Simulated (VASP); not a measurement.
# Si in VASP: further runs

The runs below take Si through single point, relaxation of cell and atoms, with PBE.

Program: VASP 6.6.1. These are calculated values, not measurements. Logs are shortened: lines on timing, memory, paths and dates and some standing lists are left out, and cuts for length are marked.

**1. The cell of the first run**

The typed cell holds 2 atoms: a = 3.583 Å, b = 3.583 Å, c = 3.583 Å, α = 119.89°, β = 119.89°, γ = 90.18°.

**2. Single point, PBE**

The input, INCAR:

```
  PREC = Accurate
  ENCUT = 520
  EDIFF = 1E-6
  ISMEAR = 0
  SIGMA = 0.1
  LREAL = F
  LASPH = T
  NELM = 100
  ALGO = Normal
  ISIF = 2
  LWAVE = F
  LCHARG = T
  GGA = PE
  LELF = T
  LVHAR = T
  NBANDS = 11
```

The input, KPOINTS:

```
regular mesh
0
Gamma
  6 6 6
```

The input, POSCAR:

```
Si
1.0
   -1.7943949266      1.7943949266      2.5295669785
    1.7943949266     -1.7943949266      2.5295669785
    1.7943949266      1.7943949266     -2.5295669785
Si
2
Direct
    0.2499796951      0.2499796951      0.0000000000
    0.7500203049      0.7500203049      0.0000000000
```

Potentials or basis: VASP PAW PBE potentials, release 64 (Si).

Run with:

```bash
$ cat potpaw_PBE.64/Si/POTCAR > POTCAR
$ mpirun -np 1 vasp_std > vasp.out
```

OUTCAR:

```text
PREC = Accurate
   ENCUT = 520
   EDIFF = 1E-6
   ISMEAR = 0
   LREAL = F
   LASPH = T
   NELM = 100
   ISIF = 2
   GGA = PE

 ion  position               nearest neighbor table
   1  0.250  0.250  0.000-   2 2.53   2 2.53   2 2.54   2 2.54   2 2.54   2 2.54
   2  0.750  0.750  0.000-   1 2.53   1 2.53   1 2.54   1 2.54   1 2.54   1 2.54

  LATTYP: Found a body centered tetragonal cell.
 ALAT       =     3.5887898532
 C/A-ratio  =     1.4097047094

  Lattice vectors:

 A1 = (  -1.7943949266,   1.7943949266,   2.5295669785)
 A2 = (   1.7943949266,  -1.7943949266,   2.5295669785)
 A3 = (   1.7943949266,   1.7943949266,  -2.5295669785)

Analysis of symmetry for initial positions (statically):
=====================================================================
 Subroutine PRICEL returns:
 Original cell was already a primitive cell.

 Routine SETGRP: Setting up the symmetry group for a
 body centered tetragonal supercell.

 Subroutine GETGRP returns: Found 16 space group operations
 (whereof 16 operations were pure point group operations)
 out of a pool of 16 trial point group operations.

The static configuration has the point symmetry D_4h.

Analysis of symmetry for dynamics (positions and initial velocities):
=====================================================================
 Subroutine PRICEL returns:
 Original cell was already a primitive cell.

 Routine SETGRP: Setting up the symmetry group for a
 body centered tetragonal supercell.

 Subroutine GETGRP returns: Found 16 space group operations
 (whereof 16 operations were pure point group operations)
 out of a pool of 16 trial point group operations.

The dynamic configuration has the point symmetry D_4h.

 Subroutine INISYM returns: Found 16 space group operations
 (whereof 16 operations are pure point group operations),
 and found     1 'primitive' translations

----------------------------------------------------------------------------------------

                                     Primitive cell

  volume of cell :      32.5793

  direct lattice vectors                    reciprocal lattice vectors
    -1.794394927  1.794394927  2.529566979     0.000000000  0.278645460  0.197662289
     1.794394927 -1.794394927  2.529566979     0.278645460  0.000000000  0.197662289
     1.794394927  1.794394927 -2.529566979     0.278645460  0.278645460  0.000000000

  length of vectors
     3.583073458  3.583073458  3.583073458     0.341633829  0.341633829  0.394064189

  position of ions in fractional coordinates (direct lattice)
     0.249979695  0.249979695  0.000000000
     0.750020305  0.750020305  0.000000000

  ion indices of the primitive-cell ions
   primitive index   ion index
                 1           1
                 2           2

----------------------------------------------------------------------------------------

 KPOINTS: regular mesh

Automatic generation of k-mesh.
 Grid dimensions read from file:
 generate k-points for:    6    6    6

 Generating k-lattice:

  Cartesian coordinates                     Fractional coordinates (reciprocal lattice)
     0.000000000  0.046440910  0.032943715     0.166666667  0.000000000  0.000000000
     0.046440910  0.000000000  0.032943715     0.000000000  0.166666667  0.000000000
     0.046440910  0.046440910  0.000000000     0.000000000  0.000000000  0.166666667

  Length of vectors
     0.056938971  0.056938971  0.065677365

  Shift w.r.t. Gamma in fractional coordinates (k-lattice)
     0.000000000  0.000000000  0.000000000

 Subroutine IBZKPT returns following result:
 ===========================================

 Found     30 irreducible k-points:

 Following reciprocal coordinates:
            Coordinates               Weight
  0.000000  0.000000  0.000000      1.000000
  0.166667  0.000000  0.000000      8.000000
  0.333333  0.000000  0.000000      8.000000
  0.500000 -0.000000  0.000000      4.000000
  0.166667  0.166667  0.000000      8.000000
  0.333333  0.166667  0.000000     16.000000
[... 16 lines left out ...]
 -0.333333 -0.333333  0.166667      8.000000
 -0.166667 -0.333333  0.166667      8.000000
 [... further k-points ...]
   k-points           NKPTS =     30   k-points in BZ     NKDIM =     30   number of bands    NBANDS=     11
   number of dos      NEDOS =    301   number of ions     NIONS =      2
   total plane-waves  NPLWV =  21952
   dimension x,y,z NGX =    28 NGY =   28 NGZ =   28
   dimension x,y,z NGXF=    56 NGYF=   56 NGZF=   56
   ions per type =               2
   NGX,Y,Z   is equivalent  to a cutoff of  12.99, 12.99, 12.99 a.u.
   NGXF,Y,Z  is equivalent  to a cutoff of  25.98, 25.98, 25.98 a.u.
 SYSTEM =  unknown system
   PREC   = accura    normal or accurate (medium, high low for compatibility)
   ISTART =      0    job   : 0-new  1-cont  2-samecut
   ICHARG =      2    charge: 1-file 2-atom 10-const
   ISPIN  =      1    spin polarized calculation?
   LNONCOLLINEAR =      F non collinear calculations
   LSORBIT =      F    spin-orbit coupling
   LASPH  =      T    aspherical Exc in radial PAW
   ENCUT  =  520.0 eV  38.22 Ry    6.18 a.u.   6.66  6.66  6.66*2*pi/ulx,y,z
   NELM   =    100;   NELMIN=  2; NELMDL= -5     # of ELM steps
   EDIFF  = 0.1E-05   stopping-criterion for ELM
   LREAL  =      F    real-space projection
   EDIFFG = 0.1E-04   stopping-criterion for IOM
   NSW    =      0    number of steps for IOM
   IBRION =     -1    ionic relax: 0-MD 1-quasi-New 2-CG
   NFREE  =      0    steps in history (QN), initial steepest desc. (CG)
   ISIF   =      2    stress and relaxation
   ISYM   =      2    0-nonsym 1-usesym 2-fastsym
   POTIM  = 0.5000    time-step for ionic-motion
   TEBEG  =    0.0;   TEEND  =   0.0 temperature during run
   PSTRESS=    0.0 pullay stress
   NELECT =       8.0000    total number of electrons
   NUPDOWN=      -1.0000    fix difference up-down
   EMIN   =  10.00;   EMAX   =-10.00  energy-range for DOS
   EFERMI =   0.00;   METHOD = LEGACY
   ISMEAR =     0;   SIGMA  =   0.10  broadening in eV -4-tet -1-fermi 0-gaus
   EFERMI_NEDOS =   21; number of points for ismear=-14 and -15
   IALGO  =     38    algorithm
   IMIX   =      4    mixing-type and parameters
     AMIX     =   0.40;   BMIX     =  1.00
     AMIX_MAG =   1.60;   BMIX_MAG =  1.00
  volume/ion in A,a.u.               =      16.29       109.93
  Fermi-wavevector in a.u.,A,eV,Ry     =   1.025158  1.937267 14.299024  1.050949
  Thomas-Fermi vector in A             =   2.158983
   LORBIT       =      0    0 simple, 1 ext, 2 COOP (PROOUT), +10 PAW based schemes
   GGA     = PE    functional components
   LHFCALC =     F    Hartree Fock is set to
   AEXX    =    0.0000 exact exchange contribution
   IVDW    =     0    specifies the selected vdW correction
   LEPSILON=     F    determine dielectric tensor
   LRPA    =     F    only Hartree local field effects (RPA)
 non-spin polarized calculation
 Gauss-broadening in eV      SIGMA  =   0.10
  energy-cutoff  :      520.00
  volume of cell :       32.58
 maximum number of plane-waves:       895
 NGX is ok and might be reduce to    28
   NGX = 13   NGY = 13   NGZ = 13

 number of electron       8.0000000 magnetization

 Free energy of the ion-electron system (eV)
  ---------------------------------------------------
  ext. energy  EPLUGINS =         0.00000000
  ---------------------------------------------------
  free energy    TOTEN  =       -10.11618964 eV

  energy without entropy =      -10.10702386  energy(sigma->0) =      -10.11160675

 E-fermi :   8.0841     XC(G=0): -10.5949

 val. band max:        8.0585463158   @ k =  -0.1667   0.3333   0.1667
 cond. band min:       8.0847445140   @ k =   0.3333   0.1667   0.0000
 fundamental gap:      0.0261981982
 Fermi energy:         8.0840782372

 k-point     1 :       0.0000    0.0000    0.0000
  band No.  band energies     occupation
      1      -4.9504      2.00000
      2       8.6981      0.00000
      3       8.7538      0.00000
      4       8.7538      0.00000
      5      11.6586      0.00000
      6      13.3251      0.00000
      7      13.3251      0.00000
      8      13.3652      0.00000
      9      15.6136      0.00000
     10      15.6559      0.00000
     11      15.7939      0.00000

 k-point     2 :       0.1667    0.0000    0.0000
  band No.  band energies     occupation
      1      -4.4903      2.00000
      2       5.8741      2.00000
      3       8.5384      0.00000
      4       8.5597      0.00000
      5      12.1075      0.00000
      6      12.6738      0.00000
      7      12.7250      0.00000
      8      14.4022      0.00000
      9      14.4132      0.00000
     10      14.9287      0.00000
     11      15.0457      0.00000

 k-point     3 :       0.3333    0.0000    0.0000
  band No.  band energies     occupation
      1      -3.1189      2.00000
      2       2.1977      2.00000
      3       8.5095      0.00000
      4       8.5108      0.00000
      5      10.4718      0.00000
      6      10.5087      0.00000
      7      11.8757      0.00000
      8      13.3912      0.00000
      9      17.0804      0.00000
     10      17.0926      0.00000
     11      18.4039      0.00000

 k-point     4 :       0.5000   -0.0000    0.0000
  band No.  band energies     occupation
      1      -0.8667      2.00000
      2      -0.8660      2.00000
      3       9.0966      0.00000
      4       9.0972      0.00000
      5       9.1165      0.00000
      6       9.1182      0.00000
      7      12.2765      0.00000
      8      12.2770      0.00000
      9      20.8258      0.00000
     10      20.8356      0.00000
     11      20.8568      0.00000

 k-point     5 :       0.1667    0.1667    0.0000
  band No.  band energies     occupation
      1      -3.7264      2.00000
      2       4.3818      2.00000
      3       5.9523      2.00000
      4       9.8336      0.00000
      5       9.9805      0.00000
      6      11.4369      0.00000
      7      13.5111      0.00000
      8      14.4727      0.00000
      9      14.5966      0.00000
     10      16.8022      0.00000
     11      18.8325      0.00000
[... 211 lines left out ...]
 k-point    21 :      -0.3333    0.5000    0.1667
  band No.  band energies     occupation
      1       0.1999      2.00000
      2       0.2336      2.00000
      3       4.2651      2.00000
      4       4.2891      2.00000
      5      10.8145      0.00000
      6      10.8522      0.00000
      7      15.6894      0.00000
      8      15.6993      0.00000
      9      18.1408      0.00000
     10      18.2066      0.00000
     11      22.5213      0.00000

 k-point    22 :      -0.1667    0.5000    0.1667
  band No.  band energies     occupation
      1      -1.3225      2.00000
      2       0.4325      2.00000
      3       6.0850      2.00000
      4       7.0140      2.00000
      5       8.4565      0.00000
      6      11.9184      0.00000
      7      14.4231      0.00000
      8      14.7389      0.00000
      9      16.3406      0.00000
     10      20.6140      0.00000
     11      21.1179      0.00000

 k-point    23 :      -0.3333   -0.3333    0.1667
  band No.  band energies     occupation
      1      -1.9260      2.00000
      2       2.6155      2.00000
      3       4.3957      2.00000
      4       5.5515      2.00000
      5       9.4225      0.00000
      6      12.3324      0.00000
      7      12.9615      0.00000
      8      17.0937      0.00000
      9      18.2404      0.00000
     10      19.4032      0.00000
     11      19.6387      0.00000

 k-point    24 :      -0.1667   -0.3333    0.1667
  band No.  band energies     occupation
      1      -3.2701      2.00000
      2       3.6615      2.00000
      3       6.8015      2.00000
      4       7.6921      2.00000
      5       7.9170      1.98187
      6      12.5730      0.00000
      7      13.6736      0.00000
      8      15.0802      0.00000
      9      15.5953      0.00000
     10      18.4978      0.00000
     11      19.1831      0.00000

 [... further k-points ...]
[... 5 lines left out ...]
  --------------------------------------------------------------------------------------
  -------------------------------------------------------------------------------------
  Total       -0.0249462     -0.0249462      0.0229376      0.0000000      0.0000000      0.0000000
  in kB       -1.2267962     -1.2267962      1.1280210      0.0000000      0.0000000      0.0000000
  external PRESSURE =      -0.4418571 kB  Pullay stress =       0.0000000 kB

 VOLUME and BASIS-vectors are now :
 -----------------------------------------------------------------------------
  energy-cutoff  :      520.00
  volume of cell :       32.58
      direct lattice vectors                 reciprocal lattice vectors
    -1.794394927  1.794394927  2.529566979     0.000000000  0.278645460  0.197662289
     1.794394927 -1.794394927  2.529566979     0.278645460  0.000000000  0.197662289
     1.794394927  1.794394927 -2.529566979     0.278645460  0.278645460  0.000000000

 POSITION                                       TOTAL-FORCE (eV/Angst)
 -----------------------------------------------------------------------------------
      0.00000      0.00000      1.26468        -0.000000     -0.000000      0.000999
      0.00000      0.00000      3.79445         0.000000      0.000000     -0.000999
 -----------------------------------------------------------------------------------
    total drift:                                0.000000      0.000000      0.000000

  FREE ENERGIE OF THE ION-ELECTRON SYSTEM (eV)
  ---------------------------------------------------
  free  energy   TOTEN  =       -10.1161896445 eV

  energy  without entropy=      -10.1070238575  energy(sigma->0) =      -10.11160675
```

It took 15 s on 1 thread of Intel Xeon Platinum 8488C (Sapphire Rapids), shared host; peak memory 0.15 GiB.

Results:

```
Free energy            : -10.1162 eV
Pressure               : 0.0 GPa
Band gap on the k mesh : zero (band 4 reaches 9.86 eV, above the bottom of band 5 at 5.32 eV)
```

Levels at points of the mesh, in eV from the Fermi level:
```csv
k point,band 2,band 3,band 4,band 5,band 6,band 7
"(0.00, 0.00, 0.00)",0.61,0.67,0.67,3.57,5.24,5.24
"(0.50, 0.00, 0.00)",-8.95,1.01,1.01,1.03,1.03,4.19
"(0.50, 0.50, 0.00)",-6.37,-3.36,-2.77,-2.72,1.63,10.15
"(0.50, 0.50, 0.50)",-6.37,-3.43,-2.76,-2.76,1.63,10.17
```

Caveat: the k points lie up to 0.41 Å⁻¹ apart.

**3. Single point, PBE**

The input, INCAR:

```
SYSTEM = Si
ALGO = Normal
EDIFF = 1E-7
ENCUT = 520
GGA = PE
ISIF = 2
ISMEAR = 0
LASPH = .TRUE.
LCHARG = .TRUE.
LELF = .TRUE.
LREAL = .FALSE.
LVHAR = .TRUE.
LWAVE = .FALSE.
NBANDS = 26
NELM = 60
PREC = Accurate
SIGMA = 0.2
```

The input, KPOINTS:

```
k-points
0
G
  4 4 4
  0 0 0
```

The input, POSCAR:

```
Si
1.0
    5.0646894212      0.0000000000      0.0000000000
    0.0000000000      5.0646894212      0.0000000000
    0.0000000000      0.0000000000      5.0646894212
Si
8
Direct
    0.2500000000      0.2500000000      0.2500000000
    0.2500000000      0.2500000000      0.7500000000
    0.2500000000      0.7500000000      0.2500000000
    0.2500000000      0.7500000000      0.7500000000
    0.7500000000      0.2500000000      0.2500000000
    0.7500000000      0.2500000000      0.7500000000
    0.7500000000      0.7500000000      0.2500000000
    0.7500000000      0.7500000000      0.7500000000
```

Potentials or basis: VASP PAW PBE potentials, release 64 (Si).

Run with:

```bash
$ cat potpaw_PBE.64/Si/POTCAR > POTCAR
$ mpirun -np 1 vasp_std > vasp.out
```

Run time: 48 s. Hardware: 1 thread of Intel Xeon Platinum 8488C (Sapphire Rapids), shared host; peak memory 0.23 GiB.

The run converged. Its results:

- Free energy: -40.1264 eV
- Pressure: 0.2 GPa
- Band gap on the k mesh: zero (band 16 reaches 9.14 eV, above the bottom of band 17 at 7.43 eV)

Levels at points of the mesh, in eV from the Fermi level:
```csv
k point,band 13,band 14,band 15,band 16,band 17,band 18,band 19,band 20
"(0.00, 0.00, 0.00)",-2.76,-2.76,-2.76,-2.76,0.65,0.65,0.65,1.61
"(0.50, 0.00, 0.00)",-1.57,-1.57,-1.57,-1.57,-0.69,-0.69,2.90,2.90
"(0.50, 0.50, 0.00)",-0.15,-0.15,-0.15,-0.15,1.43,1.43,1.43,1.43
"(0.50, 0.50, 0.50)",1.02,1.02,1.02,1.02,1.02,1.02,1.02,1.02
```

**4. Single point, PBE**

The input, INCAR:

```
PREC = Accurate ; ENCUT = 520
EDIFF = 1E-7 ; ISMEAR = 0
SIGMA = 0.1 ; LREAL = F
LASPH = T ; NELM = 100
ALGO = Normal ; ISIF = 2
LWAVE = F ; LCHARG = F
GGA = PE ; NBANDS = 8
```

The input, KPOINTS:

```
Automatic mesh
0
Gamma
  22 22 22
```

The input, POSCAR:

```
Si
1.0
    2.5323447106      0.0000000000      0.0000000000
    0.0000000000      2.5323447106      0.0000000000
    0.0000000000      0.0000000000      2.5323447106
Si
1
Direct
    0.5000000000      0.5000000000      0.5000000000
```

Run with:

```bash
$ cat potpaw_PBE.64/Si/POTCAR > POTCAR
$ mpirun -np 1 vasp_std > vasp.out
```

It took 31 s on 1 thread of Intel Xeon Platinum 8488C (Sapphire Rapids), shared host; peak memory 0.14 GiB.

The run converged. Its results:

```yaml
Free_energy: -5.0734 eV
Pressure: 0.0 GPa
Band_gap_on_the_k_mesh: zero (band 2 reaches 15.68 eV, above the bottom of band 3 at 5.37 eV)
```

Levels at points of the mesh, in eV from the Fermi level:
```tsv
k point	band 1	band 2	band 3	band 4	band 5	band 6	band 7
(0.00, 0.00, 0.00)	-13.21	7.40	7.40	7.62	7.62	7.62	15.61
(0.50, 0.00, 0.00)	-8.64	-6.55	10.01	10.99	10.99	14.52	14.52
(0.50, 0.50, 0.00)	-3.53	-2.91	-2.91	1.47	14.24	17.14	17.14
(0.50, 0.50, 0.50)	0.50	0.50	0.50	3.47	5.10	5.10	5.10
```

[end of part 1 of 2]
